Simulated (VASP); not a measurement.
Input:

```
CELL_PARAMETERS angstrom
      3.74534     0.00000     0.00000
      0.00000     3.74534     0.00000
      0.00000     0.00000     3.74534
ATOMIC_POSITIONS crystal
  Cu 0.00000 0.50000 0.50000
  Cu 0.50000 0.00000 0.50000
  Cu 0.50000 0.50000 0.00000
  Au 0.00000 0.00000 0.00000
```

The numbers are results of RPBE GGA, VASP's PBE PAW potentials (set 64) (plane waves; VASP 6.6.1), not measurements. Run with 520 eV cut-off, 8×8×8 Γ-centred mesh, first-order Methfessel-Paxton smearing of 0.10 eV, potentials Cu Au.

**Question.** Give the stress tensor in GPa (positive for a compressed cell).

**Answer.** 
```
9.52  0.00  0.00
0.00  9.52  0.00
0.00  0.00  9.52
```
The pressure is its mean diagonal, 9.52 GPa.

The compound is Cu3Au in the L1_2 structure. This cell is one point of a volume scan, at 0.94 of the reference volume.
